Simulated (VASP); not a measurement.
Calculation: PBE GGA, VASP's PBE PAW potentials (set 64) (plane waves; VASP 6.6.1).

VASP input:

### INCAR
```
ISIF = 2   ! forces and stress, cell fixed
LASPH = .True.
GGA = PE   ! PBE
PREC = Accurate
SIGMA = 0.1   ! width (eV)
NELM = 100   ! most electronic steps
EDIFF = 1E-6   ! SCF stop (eV)
ENCUT = 175   ! plane-wave cut-off (eV)
SYSTEM = PrS
ALGO = Normal
LCHARG = .False.
LREAL = .False.   ! projection in real space or not
ISMEAR = 1   ! Methfessel-Paxton
LWAVE = .False.
LMAXMIX = 6
```

File KPOINTS:
```
Automatic mesh
0
Gamma
10 10 10
0 0 0
```

POSCAR:
```
PrS
1
    0.0000000000     2.9035900000     2.9035900000
    2.9035900000     0.0000000000     2.9035900000
    2.9035900000     2.9035900000     0.0000000000
Pr S
1 1
Direct
  0.0000000000   0.0000000000   0.0000000000
  0.5000000000   0.5000000000   0.5000000000
```

POTCAR, in this order: Pr_3 S (PBE.64 set). Program: vasp_std.

Output

File OSZICAR:
```
       N       E                     dE             d eps       ncg     rms          rms(c)
DAV:   1     0.465360542108E+02    0.46536E+02   -0.43646E+03  1208   0.553E+02
DAV:   2    -0.110999003586E+02   -0.57636E+02   -0.55438E+02  1420   0.173E+02
DAV:   3    -0.130539215008E+02   -0.19540E+01   -0.19420E+01  1460   0.295E+01
DAV:   4    -0.131092856740E+02   -0.55364E-01   -0.55123E-01  1556   0.516E+00
DAV:   5    -0.131113150042E+02   -0.20293E-02   -0.20286E-02  1592   0.723E-01    0.118E+01
DAV:   6    -0.129166313845E+02    0.19468E+00   -0.41932E-01  1304   0.417E+00    0.755E+00
DAV:   7    -0.128881791204E+02    0.28452E-01   -0.15030E-01  1728   0.272E+00    0.151E+00
DAV:   8    -0.128842610956E+02    0.39180E-02   -0.19125E-02  1328   0.820E-01    0.143E-01
DAV:   9    -0.128843218711E+02   -0.60776E-04   -0.14391E-03  1436   0.271E-01    0.119E-01
DAV:  10    -0.128843566259E+02   -0.34755E-04   -0.11593E-04  1352   0.914E-02    0.313E-02
DAV:  11    -0.128843571503E+02   -0.52437E-06   -0.46240E-05  1416   0.516E-02    0.204E-02
DAV:  12    -0.128843575585E+02   -0.40827E-06   -0.16262E-06  1076   0.104E-02
   1 F= -.12884358E+02 E0= -.12884204E+02  d E =-.460690E-03
```

OUTCAR:
```
------------------------ aborting loop because EDIFF is reached ----------------------------------------
  FORCE on cell =-STRESS in cart. coord.  units (eV):
  Direction    XX          YY          ZZ          XY          YZ          ZX
  --------------------------------------------------------------------------------------
  Total       -1.5293051     -1.5293051     -1.5293051      0.0000000      0.0000000      0.0000000
  in kB      -50.0459401    -50.0459401    -50.0459401      0.0000000      0.0000000      0.0000000
  external PRESSURE =     -50.0459401 kB  Pullay stress =       0.0000000 kB
  volume of cell :       48.96
      direct lattice vectors                 reciprocal lattice vectors
     0.000000000  2.903590000  2.903590000    -0.172200621  0.172200621  0.172200621
     2.903590000  0.000000000  2.903590000     0.172200621 -0.172200621  0.172200621
     2.903590000  2.903590000  0.000000000     0.172200621  0.172200621 -0.172200621
  FREE ENERGIE OF THE ION-ELECTRON SYSTEM (eV)
  ---------------------------------------------------
  free  energy   TOTEN  =       -12.8843575585 eV

  energy  without entropy=      -12.8838968688  energy(sigma->0) =      -12.88420400
```
(Selected blocks of OUTCAR.)

The 4f electrons are frozen in the core of the lanthanide potential, so 4f levels, which can set the real gap, and their magnetism are missing. At this cut-off the stress carries a Pulay error, which pulls relaxed volumes low.

The structure comes from a computed database's PrS entry (Fm-3m); how it stands against other phases isn't given here. The cell was not relaxed at this level. The run is one of a series of settings (ENCUT = 175 against the base run), some of them coarse on purpose. The electron count is odd and the run is not spin-polarised, which forces a metal.
